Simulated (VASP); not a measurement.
These are vdW-DF2, VASP's PBE PAW potentials (set 64) (plane waves; VASP) values and carry that method's errors.

A VASP calculation is set up with these files.

**KPOINTS**
```
kpoints
0
gamma
 8 8 4
```

**INCAR**
```
AGGAC = 0.0
ALGO = Normal
EDIFF = 1E-7
ENCUT = 520
GGA = ML
ISIF = 2
ISMEAR = -5
LASPH = T
LCHARG = T
LEFG = T
LMAXMIX = 4
LORBIT = 11
LREAL = F
LUSE_VDW = T
LWAVE = F
NEDOS = 601
NELM = 100
PREC = Accurate
SYSTEM = TiS2
ZAB_VDW = -1.8867
```

POSCAR:
```
TiS2
1
    1.7600317646    -3.0484648464    -0.0000000000
    1.7600317646     3.0484648464     0.0000000000
    0.0000000000     0.0000000000     5.9301896941
Ti S
1 2
Direct
  0.0000000000   0.0000000000   0.0000000000
  0.3333330000   0.6666670000   0.2386474559
  0.6666670000   0.3333330000   0.7613525441
```

POTCAR, in this order: Ti_sv S (PBE.64 set). Program: vasp_std.

Output of the run:

**OSZICAR**
```
       N       E                     dE             d eps       ncg     rms          rms(c)
DAV:   1     0.215774997413E+03    0.21577E+03   -0.11824E+04  1120   0.148E+03
DAV:   2     0.470654921213E+01   -0.21107E+03   -0.20926E+03  1256   0.374E+02
DAV:   3    -0.171102157560E+02   -0.21817E+02   -0.21720E+02  1760   0.111E+02
DAV:   4    -0.177207423854E+02   -0.61053E+00   -0.61024E+00  1432   0.193E+01
DAV:   5    -0.177494877443E+02   -0.28745E-01   -0.28744E-01  1824   0.353E+00    0.136E+01
DAV:   6    -0.150214648994E+02    0.27280E+01   -0.59322E+01  1616   0.537E+01    0.149E+01
DAV:   7    -0.137441357829E+02    0.12773E+01   -0.44585E+01  1600   0.435E+01    0.652E+00
DAV:   8    -0.131811149051E+02    0.56302E+00   -0.41096E+00  1456   0.151E+01    0.289E+00
DAV:   9    -0.132941709471E+02   -0.11306E+00   -0.69757E-01  1640   0.518E+00    0.259E+00
DAV:  10    -0.132046637134E+02    0.89507E-01   -0.10373E+00  1560   0.685E+00    0.629E-01
DAV:  11    -0.132034928960E+02    0.11708E-02   -0.65238E-02  1448   0.193E+00    0.264E-01
DAV:  12    -0.132028798260E+02    0.61307E-03   -0.49044E-03  1472   0.565E-01    0.775E-02
DAV:  13    -0.132029558088E+02   -0.75983E-04   -0.51787E-04  1424   0.193E-01    0.620E-02
DAV:  14    -0.132028896864E+02    0.66122E-04   -0.69925E-04  1696   0.179E-01    0.174E-02
DAV:  15    -0.132028904028E+02   -0.71646E-06   -0.12335E-05  1200   0.317E-02    0.110E-02
DAV:  16    -0.132028907208E+02   -0.31795E-06   -0.19578E-06  1632   0.974E-03    0.541E-03
DAV:  17    -0.132028908992E+02   -0.17839E-06   -0.51950E-07  1056   0.504E-03    0.218E-03
DAV:  18    -0.132028909176E+02   -0.18421E-07   -0.17147E-07   824   0.280E-03
   1 F= -.13202891E+02 E0= -.13202891E+02  d E =0.000000E+00
```

**OUTCAR**
```
------------------------ aborting loop because EDIFF is reached ----------------------------------------
  FORCE on cell =-STRESS in cart. coord.  units (eV):
  Direction    XX          YY          ZZ          XY          YZ          ZX
  --------------------------------------------------------------------------------------
  Total        0.0013077      0.0013077      0.0338278      0.0000000      0.0000000      0.0000000
  in kB        0.0329253      0.0329253      0.8516951      0.0000000      0.0000000      0.0000000
  external PRESSURE =       0.3058485 kB  Pullay stress =       0.0000000 kB
  volume of cell :       63.64
      direct lattice vectors                 reciprocal lattice vectors
     1.760031765 -3.048464846  0.000000000     0.284085782 -0.164016981  0.000000000
     1.760031765  3.048464846  0.000000000     0.284085782  0.164016981  0.000000000
     0.000000000  0.000000000  5.930189694     0.000000000  0.000000000  0.168628670
  FREE ENERGIE OF THE ION-ELECTRON SYSTEM (eV)
  ---------------------------------------------------
  free  energy   TOTEN  =       -13.2028909176 eV

  energy  without entropy=      -13.2028909176  energy(sigma->0) =      -13.20289092

 total charge

# of ion       s       p       d       tot
------------------------------------------
    1        2.177   6.161   1.766  10.104
    2        1.369   2.399   0.000   3.768
    3        1.369   2.399   0.000   3.768
--------------------------------------------------
tot          4.914  10.960   1.766  17.640

 Electric field gradients after diagonalization (V/A^2)
 (convention: |V_zz| > |V_xx| > |V_yy|)
----------------------------------------------------------------------
 ion       V_xx      V_yy      V_zz     asymmetry (V_yy - V_xx)/ V_zz
----------------------------------------------------------------------
   1       6.559     6.558   -13.117       0.000
   2       6.675     6.674   -13.349       0.000
   3       6.675     6.674   -13.349       0.000
```
(Selected blocks of OUTCAR.)

The compound is TiS2 in the 1T layered structure. It was relaxed first, which changed the volume by +11 %.
